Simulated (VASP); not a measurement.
All values below come from PBE GGA, VASP's PBE PAW potentials (set 64) (plane waves; VASP).

The input files of a VASP run:

**KPOINTS**
```
kpoints
0
gamma
12 12 9
```

### INCAR
```
SYSTEM  =  MgB2
PREC  =  Accurate; ENCUT  =  400; LREAL  =  .False.
LASPH  =  .True.
EDIFF  =  1E-6; NELM  =  100; ALGO  =  Normal
ISMEAR  =  -1; SIGMA  =  0.05
GGA  =  PE
ISIF  =  2
LWAVE  =  .False.; LCHARG  =  .False.
```

File POSCAR:
```
MgB2
7.040
  0.2194602273  -0.3801161932   0.0000000000
  0.2194602273   0.3801161932   0.0000000000
  0.0000000000   0.0000000000   0.5000000000
Mg B
1 2
Cartesian
  0.0021048430  -0.0005340633   0.0004310000
  0.2141402919   0.1251323502   0.2480815000
  0.2226755391  -0.1245986671   0.2514875000
```

POTCAR, in this order: Mg B (PBE.64 set). Program: vasp_std.

The resulting files:

File OSZICAR:
```
       N       E                     dE             d eps       ncg     rms          rms(c)
DAV:   1     0.107196878961E+01    0.10720E+01   -0.34414E+03 11392   0.672E+02
DAV:   2    -0.167553021794E+02   -0.17827E+02   -0.16773E+02 15136   0.933E+01
DAV:   3    -0.169581853150E+02   -0.20288E+00   -0.20268E+00 13624   0.122E+01
DAV:   4    -0.169584724438E+02   -0.28713E-03   -0.28713E-03 16272   0.416E-01
DAV:   5    -0.169584726093E+02   -0.16553E-06   -0.16501E-06 13744   0.686E-03    0.521E+00
DAV:   6    -0.155608183483E+02    0.13977E+01   -0.23656E+00 11960   0.842E+00    0.247E+00
DAV:   7    -0.153133643877E+02    0.24745E+00   -0.11138E+00 13392   0.572E+00    0.741E-01
DAV:   8    -0.153115787808E+02    0.17856E-02   -0.31113E-02 11784   0.139E+00    0.230E-01
DAV:   9    -0.153100877468E+02    0.14910E-02   -0.55481E-03 13272   0.431E-01    0.447E-02
DAV:  10    -0.153100960096E+02   -0.82628E-05   -0.11433E-04 15864   0.882E-02    0.157E-02
DAV:  11    -0.153100931035E+02    0.29061E-05   -0.29566E-05 12528   0.332E-02    0.311E-03
DAV:  12    -0.153100925375E+02    0.56601E-06   -0.22297E-06 10896   0.985E-03
   1 F= -.15310093E+02 E0= -.15307599E+02  d E =-.498612E-02
```

### OUTCAR
```
------------------------ aborting loop because EDIFF is reached ----------------------------------------
  FORCE on cell =-STRESS in cart. coord.  units (eV):
  Direction    XX          YY          ZZ          XY          YZ          ZX
  --------------------------------------------------------------------------------------
  Total       -0.3020642     -0.3036683     -0.1263933     -0.0755342      0.0043202      0.0106468
  in kB      -16.6272213    -16.7155207     -6.9573616     -4.1578045      0.2378058      0.5860552
  external PRESSURE =     -13.4333679 kB  Pullay stress =       0.0000000 kB
  volume of cell :       29.11
      direct lattice vectors                 reciprocal lattice vectors
     1.545000000 -2.676018000  0.000000000     0.323624595 -0.186844782  0.000000000
     1.545000000  2.676018000  0.000000000     0.323624595  0.186844782  0.000000000
     0.000000000  0.000000000  3.520000000     0.000000000  0.000000000  0.284090909
 POSITION                                       TOTAL-FORCE (eV/Angst)
 -----------------------------------------------------------------------------------
      0.01482     -0.00376      0.00303        -0.103387      0.019978     -0.030169
      1.50755      0.88093      1.74649         0.378280      0.094499      0.238482
      1.56764     -0.87717      1.77047        -0.274893     -0.114477     -0.208313
 -----------------------------------------------------------------------------------
    total drift:                                0.000017     -0.000004      0.000008
  FREE ENERGIE OF THE ION-ELECTRON SYSTEM (eV)
  ---------------------------------------------------
  free  energy   TOTEN  =       -15.3100925375 eV

  energy  without entropy=      -15.3051064220  energy(sigma->0) =      -15.30759948
```
(Selected blocks of OUTCAR.)

OUTCAR:
```
 val. band max:        5.2073433121   @ k =  -0.0000  -0.0833   0.3333

 cond. band min:       5.2104026890   @ k =   0.1667  -0.1667   0.4444


 Fermi energy:         5.2076089588

 k-point     1 :       0.0000    0.0000    0.0000
  band No.  band energies     occupation
      1      -7.1560      2.00000
      2       2.3364      2.00000
      3       5.1920      1.15491
      4       5.9944      0.00000
      5       6.9413      0.00000
      6      10.9986      0.00000
      7      11.9986      0.00000
      8      13.2540      0.00000

 k-point     2 :       0.0833    0.0000    0.0000
  band No.  band energies     occupation
      1      -7.0361      2.00000
      2       2.4549      2.00000
      3       4.6779      1.99995
      4       5.6189      0.00054
      5       7.0501      0.00000
      6      11.2658      0.00000
      7      12.1219      0.00000
      8      13.5416      0.00000

 k-point     3 :       0.0000    0.0833    0.0000
  band No.  band energies     occupation
      1      -7.0356      2.00000
      2       2.4510      2.00000
      3       4.9516      1.98813
      4       5.3152      0.20829
      5       7.0302      0.00000
      6      11.0589      0.00000
      7      12.4771      0.00000
      8      13.5053      0.00000

 k-point     4 :      -0.0833    0.0833    0.0000
  band No.  band energies     occupation
      1      -7.0360      2.00000
      2       2.4544      2.00000
      3       4.6983      1.99992
      4       5.5970      0.00083
      5       7.0490      0.00000
      6      11.1964      0.00000
      7      12.2107      0.00000
      8      13.5343      0.00000

 k-point     5 :       0.1667    0.0000    0.0000
  band No.  band energies     occupation
      1      -6.6778      2.00000
      2       2.8082      2.00000
      3       3.3750      2.00000
      4       4.8837      1.99693
      5       7.3789      0.00000
      6      11.0419      0.00000
      7      13.2446      0.00000
...
```

At this cut-off the stress carries a Pulay error, which pulls relaxed volumes low.

The structure is a typed MgB2 crystal (P6/mmm). The cell was not relaxed at this level, atoms are displaced from their ideal sites.
